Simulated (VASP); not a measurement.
```
CELL_PARAMETERS angstrom
      4.28968     0.00000     0.00000
      0.00000     2.72215     0.00000
      0.00000     0.00000    24.49702
ATOMIC_POSITIONS crystal
  Ru 0.25000 0.50000 0.37169
  Ru 0.75000 0.00000 0.33961
  Ru 0.25000 0.00000 0.46792
  Ru 0.75000 0.50000 0.43584
  Ru 0.25000 0.50000 0.56416
  Ru 0.75000 0.00000 0.53208
  Ru 0.25000 0.00000 0.66039
  Ru 0.75000 0.50000 0.62831
```

Calculation: PBE GGA, VASP's PBE PAW potentials (set 64) (plane waves; VASP 6.6.1). Run with PREC = Normal, EDIFF = 1E-5, 400 eV cut-off, 7×10×1 Γ-centred mesh, first-order Methfessel-Paxton smearing of 0.10 eV, potentials Ru_pv.

**Question.** The ions are relaxed. What does this cell relax into?

**Answer.** 
```
CELL_PARAMETERS angstrom
      4.28968     0.00000     0.00000
      0.00000     2.72215     0.00000
      0.00000     0.00000    24.49702
ATOMIC_POSITIONS crystal
  Ru 0.25000 0.50000 0.37136
  Ru 0.75000 0.00000 0.34497
  Ru 0.25000 0.00000 0.46618
  Ru 0.75000 0.50000 0.43541
  Ru 0.25000 0.50000 0.56459
  Ru 0.75000 0.00000 0.53382
  Ru 0.25000 0.00000 0.65503
  Ru 0.75000 0.50000 0.62864
```

**Question.** How much energy does the relaxation gain?

**Answer.** The energy (σ→0) changes by -17.9 meV/atom, in 9 ionic steps.

```tsv
step	E(σ→0) (eV)	max force (eV/Å)	pressure (GPa)	volume (Å³)
1	-69.3248	0.892	-3.56	286.06
2	-69.4143	0.567	-2.99	286.06
3	-69.4513	0.391	-1.75	286.06
4	-69.4561	0.185	-2.15	286.06
5	-69.4563	0.220	-2.07	286.06
6	-69.4623	0.118	-1.93	286.06
7	-69.4661	0.097	-1.70	286.06
8	-69.4677	0.050	-1.49	286.06
9	-69.4679	0.028	-1.37	286.06
```

The cell is a thin slab with vacuum, built from Ru (hcp): (100) face.
